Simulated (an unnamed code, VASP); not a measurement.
# Cross-check of PtSe2 between VASP and the unnamed code, part 2 of 2

One calculation is typed for both programs; each brings its own data sets. How far apart do they land? The cell is taken from a series of runs on this material, whose earlier steps may have relaxed, scaled, displaced or heated it; both programs get it as it stands. Other levels of theory on this material are compared in a session of their own.

VASP 6.6.1 and the unnamed code.

So far: The structure; VASP: single point, LDA, spin-orbit coupling.

## Step 3: unnamed code: single point, LDA, spin-orbit coupling

Level of this step: the unnamed code beside VASP: Kohn-Sham DFT, plane waves, LDA, spin-orbit coupling (unnamed code).

The unnamed code runs on its fully relativistic PAW (standard-fr) files.

The same cell, functional (in two slightly different forms) and mesh now go to the unnamed code, which takes its cutoff from its data sets.

Input file input.yaml:

```yaml
crystal:
  lattice:
    - [3.6754923933, 0.0, 0.0]
    - [-1.8377461967, 3.183069784, 0.0]
    - [0.0, 0.0, 28.4]
  atoms:
    - { symbol: Pt, position: [0.0, 0.0, 0.5] }
    - { symbol: Se, position: [0.3333333333, 0.6666666667, 0.5453674991] }
    - { symbol: Se, position: [0.6666666667, 0.3333333333, 0.4546325009] }
  periodic: [true, true, false]
kpoints:
  mp_grid: { grid: [6, 6, 1] }
  band_path:
    path:
      - [0.0, 0.0, 0.0]
      - [0.5, 0.0, 0.0]
      - [0.3333333333, 0.3333333333, 0.0]
      - [0.0333333333, 0.0333333333, 0.0]
      - [0.25, 0.0, 0.0]
      - [0.2, 0.0, 0.0]
    npoints: 1
hamiltonian:
  xc: lda
scf:
  occupations: { method: fixed }
  n_extra_bands: 10
magnetization:
  noncollinear: true
  spin_orbit: true
output:
  eigenvalues: true
  forces: true
  stress: true
```

The run is started by

```console
dft run input.yaml --threads 3 --pin off --max-ram 92160MiB --backend cuda --events-out ev --progress --plain --runs-dir out --devices 1 --max-vram 13GiB
```

Numbers of over 12 decimals in the logs are rounded to 6 here.

What it wrote:

```text
scf.n_extra_bands = 10 over 50 filled bands (N_el = 50.0): the run solves 60 bands
GPUs: using 1 of 1 available (devices: 1).
Engine: dft, x86_64-unknown-linux-gnu
Pseudopotentials: kind: paw_fr
Pseudopotential: Pt, paw_fr, valence charge 18, recommended cutoff 420 eV (normal), Pt.paw#standard-fr
Pseudopotential: Se, paw_fr, valence charge 16, recommended cutoff 420 eV (normal), Se.paw#standard-fr
Functional definition: SPW92
  exchange = slater_x
  correlation = pw_c
non-collinear run that drives no moment, with spin-orbit: no starting moment large enough to seed its density (crystal.atoms[].spin), no starting occupations that ask for one, no magnetisation constraint and no magnetic field, so the semilocal B_xc is pinned to zero
device memory: the entry about to start is reckoned to put 6.4 GiB on a device that reports 38.7 GiB free (of which the cap on the GPU budget leaves the run 13.0 GiB)
GPU FFT provider: cuFFT
GPU libraries: cuBLAS 13.8.2, cuFFT 12.4.0, cuSOLVER 12.3.4
Crystal: 3 atoms, lattice volume = 332.262 Å³
Basis set: ecut = 420 eV, 6503 PW (Γ)
Bands: 60, of which v1, the nominal top of the filled ones, is band 50 counted from 1 (49 counted from 0)
Symmetry: 12 space group operations + 12 with time reversal
Magnetic group: BNS 164.86 (UNI 1316), of the structure as read, at distance tolerance 6.9e-5 Å
k-points: 7 of 36
Projection manifold: j_resolved (fully-relativistic pseudo-atomic orbitals)
Non-local potential: Pt, projectors of the file, l = 0: 3, l = 1: 4, l = 2: 4, l = 3: 2
Non-local potential: Se, projectors of the file, l = 0: 2, l = 1: 4, l = 2: 6, l = 3: 2
PAW form: soft (Blöchl's): semilocal exchange-correlation on the pseudo side does not see the compensation charge
PAW frozen core: Pt, regenerated for the run's functional, and the local potential with it (the file was generated under x = pbe(κ = 0.804, μ = 0.219515), c = pbe(β = 0.066725))
PAW frozen core: Se, regenerated for the run's functional, and the local potential with it (the file was generated under x = pbe(κ = 0.804, μ = 0.219515), c = pbe(β = 0.066725))
PAW one-centre angular grid: Pt, 590 points (default); XC on 64 Gauss nodes
PAW one-centre angular grid: Se, 590 points (default); XC on 64 Gauss nodes
Initial density: superposition of atomic densities (neutral atoms: chi_scale 0, normalization atom)
Initial wavefunctions: pseudopotential atomic-orbital guess
GPU buffer pool allocated for 120000 grid points (all kernels)
GPU transforms: local potential and band sums: pruned to the plane-wave sphere, on 25×25×192
Functional: x = slater, c = lda
SCF iter   1: F=—  HF=-23047.021192 eV  |F-HF|=—  |Δ(HF+E_count)|=         —  Δρ=3.66e-2  dr2=4.60e0  dr2_m=0.00e0 (ungated)  ethr=3.10e-3  |M|=0.00e0 ∫|m|=0.00e0 μB  |m|>n=0.0e0 m-floor=0.0e0 τ_xc=0.0e0  β_m=0.30  ⟨swp⟩=6.1  Hψ=932  notcnv=0  defer=42
preconditioner: auto → Resta (q_TF=auto, 1.990 Å⁻¹)  ε∞=1.9  [insulator: Δε(μ)=1.791 eV  Ē_g=10.360 eV  n_scr=34 (ndim 8)  ℏωp=9.6 eV  f_vac=0.778  ε∞_Penn≈1.9  vacuum switching on, ρ_ref=7.8e-3 e/Å³]
spin=Noncollinear: Resta preconditioning applied to the charge; magnetization (m_x, m_y, m_z) channels mix plain (no charge-response kernel on spin).
SCF iter   2: F=—  HF=-23046.167583 eV  |F-HF|=—  |Δ(HF+E_count)|=   8.54e-1  Δρ=1.36e-2  dr2=3.82e-1  dr2_m=0.00e0 (ungated)  ethr=3.10e-3  |M|=0.00e0 ∫|m|=0.00e0 μB  |m|>n=0.0e0 m-floor=0.0e0 τ_xc=0.0e0  β_m=0.29  ⟨swp⟩=3.7  Hψ=507  notcnv=0  defer=42
SCF iter   3: F=—  HF=-23046.101984 eV  |F-HF|=—  |Δ(HF+E_count)|=   6.56e-2  Δρ=1.02e-2  dr2=1.29e-1  dr2_m=0.00e0 (ungated)  ethr=7.64e-4  |M|=0.00e0 ∫|m|=0.00e0 μB  |m|>n=0.0e0 m-floor=0.0e0 τ_xc=0.0e0  β_m=0.54  ⟨swp⟩=2.9  Hψ=319  notcnv=0  defer=42
SCF iter   4: F=—  HF=-23046.064175 eV  |F-HF|=—  |Δ(HF+E_count)|=   3.78e-2  Δρ=2.02e-3  dr2=8.14e-3  dr2_m=0.00e0 (ungated)  ethr=2.58e-4  |M|=0.00e0 ∫|m|=0.00e0 μB  |m|>n=0.0e0 m-floor=0.0e0 τ_xc=0.0e0  β_m=0.56  ⟨swp⟩=3.4  Hψ=335  notcnv=0  defer=42
SCF iter   5: F=—  HF=-23046.062271 eV  |F-HF|=—  |Δ(HF+E_count)|=   1.90e-3  Δρ=2.68e-4  dr2=1.37e-4  dr2_m=0.00e0 (ungated)  ethr=1.63e-5  |M|=0.00e0 ∫|m|=0.00e0 μB  |m|>n=0.0e0 m-floor=0.0e0 τ_xc=0.0e0  β_m=0.68  ⟨swp⟩=4.0  Hψ=410  notcnv=0  defer=42
SCF iter   6: F=—  HF=-23046.061863 eV  |F-HF|=—  |Δ(HF+E_count)|=   4.08e-4  Δρ=9.20e-5  dr2=3.52e-5  dr2_m=0.00e0 (ungated)  ethr=2.75e-7  |M|=0.00e0 ∫|m|=0.00e0 μB  |m|>n=0.0e0 m-floor=0.0e0 τ_xc=0.0e0  β_m=0.71  ⟨swp⟩=3.7  Hψ=443  notcnv=0  defer=42
SCF iter   7: F=—  HF=-23046.062045 eV  |F-HF|=—  |Δ(HF+E_count)|=   1.82e-4  Δρ=1.04e-5  dr2=2.48e-7  dr2_m=0.00e0 (ungated)  ethr=7.05e-8  |M|=0.00e0 ∫|m|=0.00e0 μB  |m|>n=0.0e0 m-floor=0.0e0 τ_xc=0.0e0  β_m=0.67  ⟨swp⟩=3.4  Hψ=383  notcnv=0  defer=42
SCF iter   8: F=-23046.062045 eV  HF=-23046.062045 eV  |F-HF|=1.38e-8  |Δ(HF+E_count)|=   3.66e-8  Δρ=2.76e-6  dr2=3.51e-8  dr2_m=0.00e0 (ungated)  ethr=2.00e-10  |M|=0.00e0 ∫|m|=0.00e0 μB  |m|>n=0.0e0 m-floor=0.0e0 τ_xc=0.0e0  ⟨swp⟩=32.7  Hψ=2051  notcnv=0
SCF 1 converged in 8 iterations: F = -23046.062045 eV  dr2 = 3.51e-8
  greatest PAW one-centre occupation: 1.000 electrons in one spin orbital (limit 2), on the Pt atom at site 0 (counted from 0), in its partial waves of l = 0
device memory: the entry about to start is reckoned to put 4.2 GiB on a device that reports 39.1 GiB free (of which the cap on the GPU budget leaves the run 13.0 GiB)
NSCF: frozen V_eff on 6 k-points
SCF converged after 8 iterations
Magnetization: |M| = 0.0000 μB,  M = (+0.0000, +0.0000, +0.0000) μB
Absolute magnetization: 0.0000 μB (∫|m|)
  site 0: m = (+0.0000, +0.0000, +0.0000) μB, |m| = 0.0000 μB  (R = 1.02 Å)
  site 1: m = (+0.0000, +0.0000, +0.0000) μB, |m| = 0.0000 μB  (R = 1.02 Å)
  site 2: m = (+0.0000, +0.0000, +0.0000) μB, |m| = 0.0000 μB  (R = 1.02 Å)
Free energy (F): -23046.062045 eV
Harris-Foulkes:  -23046.062045 eV  (|F-HF|=1.38e-8)
Internal energy: -23046.062045 eV  (E = F + TS)
E sigma→0 (E₀):  -23046.062045 eV
Fermi energy:    -5.707246 eV
--- Per-component energies (eV) ---
  E_band       = -1874.519904
  E_kinetic    = 877.265256
  E_local      = -118662.867250  (includes V_loc(G=0)·N_el)
  E_nonlocal   = -981.969340
  E_hartree    = 58629.609619
  E_xc         = -468.070246
  E_vxc        = -500.448075  (∫ρ·V_xc dr)
  E_paw        = -12858.479038  (= ΣΔE_a)
  E_vpaw       = 134.243932  (= ΣTr[D̂ρ^β])
  E_aug_tail   = -0.001048  (compensation charges beyond the density's cutoff)
  E_ewald      = 50413.529362
  E_core_change = 4.920642  (= ΣΔE_core)
  E_smearing   = -0.000000  (= −TS)
  E_closure    = 0.000000  (closes the sum)
  Σ components = -23046.062045   (vs F -23046.062045, Δ=0.00e0)
--- Forces (eV/Å), atoms counted from 1 ---
  atom   1  Pt    -0.00000000     0.00000000     0.00000000
  atom   2  Se     0.00000000     0.00000000     0.01508545
  atom   3  Se     0.00000000    -0.00000000    -0.01508545
  max |Σ_I F_I| component: 5.20e-18 eV/Å
--- 2D stress c σ (N/m, compression-positive) ---
        0.018077       0.000000       0.000000
        0.000000       0.018077       0.000000
        0.000000       0.000000       0.000000
  P = ½ c Tr σ = 0.0181 N/m
--- Band table (eV; the first three rows and the last of 7) ---
  k-point 0: bands = [... 46 lower, -6.1048, -6.1048, -5.7072, -5.7072, -2.8069, -2.8069, -2.7522, -2.7522, ... 6 higher]
  k-point 1: bands = [... 46 lower, -6.0453, -6.0453, -5.8443, -5.8443, -4.2341, -4.2341, -3.1385, -3.1385, ... 6 higher]
  k-point 2: bands = [... 46 lower, -6.8859, -6.8859, -6.3701, -6.3701, -4.0532, -4.0532, -3.1833, -3.1833, ... 6 higher]
  k-point 6: bands = [... 46 lower, -6.9637, -6.9637, -6.8148, -6.8148, -4.0801, -4.0801, -4.0675, -4.0675, ... 6 higher]
  ° read free of the cell's end (the report's vacuum.weakly_bound_levels)
```

Wall time 11 s (1 × NVIDIA H100 80GB HBM3 (shared by up to 6 runs) with 3 threads of AMD EPYC 7R13 (Zen 3), shared host); peak memory 1.1 GiB.

The column dr2 measures how far the density is from self-consistency, as an energy; F and HF (Harris–Foulkes) agree once it is small.

## Step 4: Comparison

Known differences besides the potentials themselves: spin-orbit coupling enters by fully relativistic files in the unnamed code and inside the spheres in VASP; fixed occupations in the unnamed code, narrow Gaussian smearing in VASP; the unnamed code cuts the interaction across the vacuum, VASP repeats the sheet with a dipole correction (LDIPOL); the data sets hold 50 valence electrons in the unnamed code (on its fully relativistic PAW (standard-fr) files) and 22 in VASP; the cutoff is 420 eV in the unnamed code and 400 eV in VASP; VASP's log shows a relativistic correction to its local exchange, the unnamed code's none. Total energies have different zeros and are not compared.

The two programs side by side:

```
              quantity  unnamed  VASP  difference
gap on the k mesh (eV)   1.473  1.462      +0.011
```

Forces (eV/Å; atoms numbered as in POSCAR):

```
atom       unnamed x, y, z          VASP x, y, z
 Pt1   0.000, 0.000, 0.000   0.000, 0.000, 0.000
 Se2   0.000, 0.000, 0.015   0.000, 0.000, 0.065
 Se3  0.000, 0.000, -0.015  0.000, 0.000, -0.065
```

The forces differ by 23 meV/Å r.m.s., where the r.m.s. force is 0.007 eV/Å in the unnamed code and 0.030 eV/Å in VASP: the atoms lie near their places of rest in the unnamed code, so a percentage would say little (all taken over all components). A gap on the mesh is an upper bound, since the band edges may lie between its points. Where the cell holds vacuum, a pressure given here is an average over it and none of the material.

## Step 5: What came out

| Property | Result |
| --- | --- |
| r.m.s. force difference (single point, LDA, spin-orbit coupling) | 23 meV/Å |

The r.m.s. force difference is 23 meV/Å (single point, LDA, spin-orbit coupling), beyond the 12 meV/Å picked in this series as the mark of a large difference. The data sets hold unlike numbers of valence electrons (50 in the unnamed code and 22 in VASP), so part of the differences may come from the potentials. What causes the difference of the single point, LDA, spin-orbit coupling pair stays open here. 5 further pairs of this series are not shown here. Such differences can come from data sets, numerical settings and the points named under the comparisons, not from the functional's error against experiment.

[Lines on the potential files, build, host, timing and source positions are cut from VASP's logs without a mark.]

[Logs are printed without paths, hosts, clocks, repeated set-up lines and the standing remarks that a program may print on its own settings, such as how far it seeks lower states.]

[Hosts, paths, dates, database ids (printed as entryN), source tags and the programs' standing remarks are cut or masked in the printed files.]

[VASP runs that did not converge can be left out without a line of their own.]
